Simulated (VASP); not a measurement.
Given:

```yaml
crystal:
  lattice:
    - [2.86280, 0.00000, 0.00000]
    - [0.00000, 2.86280, 0.00000]
    - [0.00000, 0.00000, 2.86280]
  atoms:
    - { symbol: Al, position: [0.50000, 0.50000, 0.50000] }
    - { symbol: Ni, position: [0.00000, 0.00000, 0.00000] }
```

The numbers are results of PBEsol GGA, VASP's PBE PAW potentials (set 64) (plane waves; VASP), not measurements. Settings: 480 eV cut-off, 16×16×16 Γ-centred mesh, first-order Methfessel-Paxton smearing of 0.10 eV, potentials Al Ni.

Stress in GPa, positive for a compressed cell; the cube axes lie along x, y and z, and the ions stay on their sites.

| strain | σxx | σyy | σzz |
|---|---|---|---|
| none | 0.00 | 0.00 | 0.00 |
| εxx = +0.5 %, εyy = +0.5 % | -1.85 | -1.85 | -1.37 |
| εxx = -0.5 %, εyy = -0.5 % | 1.93 | 1.93 | 1.45 |
| εxx = +1.0 %, εyy = +1.0 % | -3.61 | -3.61 | -2.65 |
| εxx = -1.0 %, εyy = -1.0 % | 3.94 | 3.94 | 2.98 |
| εxx = +1.5 %, εyy = +1.5 % | -5.27 | -5.27 | -3.86 |
| εxx = -1.5 %, εyy = -1.5 % | 6.07 | 6.07 | 4.62 |
| εxx = +2.0 %, εyy = +2.0 % | -6.85 | -6.85 | -5.02 |
| εxx = -2.0 %, εyy = -2.0 % | 8.30 | 8.30 | 6.33 |

Q: Fit C11 and C12 to these rows, and predict the stress for εxx = +3.0 %, εyy = +3.0 %.

A: Least squares on Δσ_i = −C11 ε_i − C12 (ε_j + ε_k) over all components shown gives C11 = 237 GPa and C12 = 142 GPa, and so σxx, σyy, σzz = -11.35, -11.35, -8.49 GPa. The run gave -9.77, -9.77, -7.17 GPa; the difference holds the non-linear terms and numerical noise.

Left out are shears, moved atoms, failed runs and, from the fit, strains over 2.5 %.

The compound is NiAl in the CsCl type structure. The run is not spin-polarised, so no magnetic state was tried. The electron count is odd and the run is not spin-polarised, which forces a metal.
